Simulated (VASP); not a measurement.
Data:

```
TaC
1.0
    0.00000     2.27460     2.27460
    2.27460     0.00000     2.27460
    2.27460     2.27460     0.00000
Ta C
1 1
Cartesian
  0.00000   0.00000   0.00000
  2.27460   2.27460   2.27460
```

Level of theory: PBE GGA, VASP's PBE PAW potentials (set 64) (plane waves; VASP). Numerical set-up: 520 eV cut-off, 10×10×10 Γ-centred mesh, first-order Methfessel-Paxton smearing of 0.10 eV, potentials Ta_pv C.

Q: Give the stress tensor in GPa (positive for a compressed cell).

A: 
```
-13.90    0.00    0.00
  0.00  -13.90    0.00
  0.00    0.00  -13.90
```
The pressure is its mean diagonal, -13.90 GPa.

The compound is TaC in the rock salt structure. The cell was not relaxed at this level. The electron count is odd and the run is not spin-polarised, which forces a metal.
